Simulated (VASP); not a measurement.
Level of theory: optB86b-vdW, VASP's PBE PAW potentials (set 64) (plane waves; VASP).

Input for VASP

**INCAR**
```
! general
SYSTEM   = Pd
PREC     = Accurate
ENCUT    = 520
LREAL    = .False.
LASPH    = .True.
ICHARG   = 11

! electronic loop
EDIFF    = 1E-7
NELM     = 100
ALGO     = Normal
LMAXMIX  = 4

! smearing
ISMEAR   = 0
SIGMA    = 0.05

! functional
GGA      = MK
LUSE_VDW = .True.
AGGAC    = 0.0
PARAM1   = 0.1234
PARAM2   = 1.0

! output
LWAVE    = .False.
LCHARG   = .False.
LORBIT   = 11
```

File KPOINTS:
```
k-points along high-symmetry lines
15
Line-mode
Reciprocal
  0.000000   0.000000   0.000000 ! GAMMA
  0.500000   0.000000   0.500000 ! X

  0.500000   0.000000   0.500000 ! X
  0.625000   0.250000   0.625000 ! U

  0.375000   0.375000   0.750000 ! K
  0.000000   0.000000   0.000000 ! GAMMA

  0.000000   0.000000   0.000000 ! GAMMA
  0.500000   0.500000   0.500000 ! L

  0.500000   0.500000   0.500000 ! L
  0.500000   0.250000   0.750000 ! W

  0.500000   0.250000   0.750000 ! W
  0.500000   0.000000   0.500000 ! X
```

POSCAR:
```
Pd
1
   -0.0000000000     1.9528884919     1.9528884919
    1.9528884919     0.0000000000     1.9528884919
    1.9528884919     1.9528884919     0.0000000000
Pd
1
Direct
  0.0000000000   0.0000000000   0.0000000000
```

POTCAR, in this order: Pd (PBE.64 set). Program: vasp_std. Read from the step before: CHGCAR.

Output

**OSZICAR**
```
       N       E                     dE             d eps       ncg     rms          rms(c)
DAV:   1     0.425990331920E+02    0.42599E+02   -0.53561E+03  1628   0.104E+03
DAV:   2    -0.231300611128E+01   -0.44912E+02   -0.43493E+02  1756   0.196E+02
DAV:   3    -0.264683425284E+01   -0.33383E+00   -0.33275E+00  1886   0.200E+01
DAV:   4    -0.264855176107E+01   -0.17175E-02   -0.17170E-02  2009   0.125E+00
DAV:   5    -0.264857311669E+01   -0.21356E-04   -0.21356E-04  1981   0.111E-01
DAV:   6    -0.264857341496E+01   -0.29827E-06   -0.29775E-06  2169   0.100E-02
DAV:   7    -0.264857341713E+01   -0.21716E-08   -0.29912E-08  1841   0.750E-04
   1 F= -.26485734E+01 E0= -.26466597E+01  d E =-.382734E-02
```

**OUTCAR**
```
 val. band max:        9.7093074410   @ k =   0.5536   0.1071   0.5536

 cond. band min:       9.7351363107   @ k =   0.5446   0.0893   0.5446



 k-point     1 :       0.0000    0.0000    0.0000
  band No.  band energies     occupation
      1       2.4376      2.00000
      2       6.7081      2.00000
      3       6.7081      2.00000
      4       6.7081      2.00000
      5       8.2949      2.00000
      6       8.2949      2.00000
      7      26.7877      0.00000
      8      31.4188      0.00000
      9      31.4188      0.00000

 k-point     2 :       0.0357    0.0000    0.0357
  band No.  band energies     occupation
      1       2.4994      2.00000
      2       6.6743      2.00000
      3       6.7359      2.00000
      4       6.7359      2.00000
      5       8.2598      2.00000
      6       8.3083      2.00000
      7      26.8553      0.00000
      8      31.1728      0.00000
      9      31.3822      0.00000

 k-point     3 :       0.0714    0.0000    0.0714
  band No.  band energies     occupation
      1       2.6822      2.00000
      2       6.5758      2.00000
      3       6.8187      2.00000
      4       6.8187      2.00000
      5       8.1586      2.00000
      6       8.3479      2.00000
      7      27.0527      0.00000
      8      30.6085      0.00000
      9      31.2449      0.00000

 k-point     4 :       0.1071    0.0000    0.1071
  band No.  band energies     occupation
      1       2.9780      2.00000
      2       6.4207      2.00000
      3       6.9554      2.00000
      4       6.9554      2.00000
      5       8.0044      2.00000
      6       8.4122      2.00000
      7      27.3647      0.00000
      8      29.9765      0.00000
      9      30.9343      0.00000

 k-point     5 :       0.1429    0.0000    0.1429
  band No.  band energies     occupation
      1       3.3694      2.00000
      2       6.2208      2.00000
      3       7.1436      2.00000
      4       7.1436      2.00000
...
```

The density is held fixed in this step, so its total energy and stress have no physical meaning.

The crystal is Pd in the fcc structure, a metal. The band maximum and minimum printed above are only the sampled levels nearest the Fermi level on either side, so their difference is no band gap. It was relaxed first.
